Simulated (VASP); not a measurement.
Data:

```xyz
5
Lattice="3.5561 0.0000 0.0000 -1.7781 3.0797 0.0000 0.0000 0.0000 29.7576" Properties=species:S:1:pos:R:3 pbc="T T T"
Pb     1.7781     1.0266     9.0717
Pb     0.0000     2.0531    11.9753
Pb     0.0000     0.0000    14.8788
Pb     1.7781     1.0266    17.7824
Pb     0.0000     2.0531    20.6860
```

All values below come from PBE GGA, VASP's PBE PAW potentials (set 64) (plane waves; VASP 6.6.1). Numerical set-up: PREC = Normal, EDIFF = 1E-5, 400 eV cut-off, 9×9×1 Γ-centred mesh, first-order Methfessel-Paxton smearing of 0.10 eV, potentials Pb_d.

Q: The ions are relaxed. What does this cell relax into?

A: 
```xyz
5
Lattice="3.5561 0.0000 0.0000 -1.7781 3.0797 0.0000 0.0000 0.0000 29.7576" Properties=species:S:1:pos:R:3 pbc="T T T"
Pb     1.7781     1.0266     9.1390
Pb     0.0000     2.0531    11.8866
Pb     0.0000     0.0000    14.8788
Pb     1.7781     1.0266    17.8710
Pb     0.0000     2.0531    20.6187
```

Q: How much energy does the relaxation gain?

A: The energy (σ→0) changes by -8.8 meV/atom, in 5 ionic steps.

The cell is a thin slab with vacuum, built from Pb (fcc): (111) face.
